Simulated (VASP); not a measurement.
VASP ran on this input.

### INCAR
```
SYSTEM = MgI2
PREC = Accurate
ENCUT = 400
EDIFF = 1E-6
NELM = 100
ALGO = Normal
LREAL = .FALSE.
LASPH = .TRUE.
ISMEAR = 0
SIGMA = 0.05
GGA = PE
LMAXMIX = 4
LWAVE = .FALSE.
LCHARG = .FALSE.
ISIF = 2
```

File POSCAR:
```
MgI2
1
    2.0750000000    -3.5940050000     0.0000000000
    2.0750000000     3.5940050000     0.0000000000
    0.0000000000     0.0000000000     6.8600000000
Mg I
1 2
Cartesian
  0.0000000000   0.0000000000   0.0000000000
  0.3333330000   0.6666670000   0.2420000000
  0.6666670000   0.3333330000   0.7580000000
```

### KPOINTS
```
Automatic mesh
0
Gamma
5 5 3
0 0 0
```

POTCAR, in this order: Mg I (PBE.64 set). Program: vasp_std.

The run wrote:

File standard output:
```
 POSCAR found type information on POSCAR MgI
 POSCAR found :  2 types and       3 ions
 Reading from existing POTCAR
 Reading from existing POTCAR
 LDA part: xc-table for (Slater+PW92), standard interpolation

 -----------------------------------------------------------------------------
|                                                                             |
|           W    W    AA    RRRRR   N    N  II  N    N   GGGG   !!!           |
|           W    W   A  A   R    R  NN   N  II  NN   N  G    G  !!!           |
|           W    W  A    A  R    R  N N  N  II  N N  N  G       !!!           |
|           W WW W  AAAAAA  RRRRR   N  N N  II  N  N N  G  GGG   !            |
|           WW  WW  A    A  R   R   N   NN  II  N   NN  G    G                |
|           W    W  A    A  R    R  N    N  II  N    N   GGGG   !!!           |
|                                                                             |
|     The distance between some ions is very small. Please check the          |
|     nearest-neighbor list in the OUTCAR file.                               |
|     I HOPE YOU KNOW WHAT YOU ARE DOING!                                     |
|                                                                             |
 -----------------------------------------------------------------------------

 POSCAR, INCAR and KPOINTS ok, starting setup
 WAVECAR not read
 entering main loop
       N       E                     dE             d eps       ncg     rms          rms(c)

 -----------------------------------------------------------------------------
|                                                                             |
|     EEEEEEE  RRRRRR   RRRRRR   OOOOOOO  RRRRRR      ###     ###     ###     |
|     E        R     R  R     R  O     O  R     R     ###     ###     ###     |
|     E        R     R  R     R  O     O  R     R     ###     ###     ###     |
|     EEEEE    RRRRRR   RRRRRR   O     O  RRRRRR       #       #       #      |
|     E        R   R    R   R    O     O  R   R                               |
|     E        R    R   R    R   O     O  R    R      ###     ###     ###     |
|     EEEEEEE  R     R  R     R  OOOOOOO  R     R     ###     ###     ###     |
|                                                                             |
|     EDDAV: Call to ZHEGV failed. Returncode = 14 2 16                       |
|                                                                             |
|       ---->  I REFUSE TO CONTINUE WITH THIS SICK JOB ... BYE!!! <----       |
|                                                                             |
 -----------------------------------------------------------------------------
```

Task: Read input and log: which fault does this run have?
A. fractional coordinates stand under the word Cartesian
B. LEPSILON was set for a metal
C. LDAUL, LDAUU and LDAUJ hold more entries than there are species
D. the tetrahedron method needs a mesh, and KPOINTS holds a single point

Result: A, fractional coordinates stand under the word Cartesian. VASP stops with an error: EDDAV: Call to ZHEGV failed. Returncode = 14 2 16 ----> I REFUSE TO CONTINUE WITH THIS SICK JOB ... BYE!!! <----

To mend it, correct POSCAR.
File POSCAR:
```
MgI2
1
    2.0750000000    -3.5940050000     0.0000000000
    2.0750000000     3.5940050000     0.0000000000
    0.0000000000     0.0000000000     6.8600000000
Mg I
1 2
Direct
  0.0000000000   0.0000000000   0.0000000000
  0.3333330000   0.6666670000   0.2420000000
  0.6666670000   0.3333330000   0.7580000000
```
The mended run (PBE GGA, plane waves, VASP's PBE PAW potentials (set 64)) converges, and its OSZICAR ends with
```
   1 F= -.76893828E+01 E0= -.76893828E+01  d E =-.177988E-10
```

The compound is MgI2 in the 1T layered structure. The cell was not relaxed at this level.
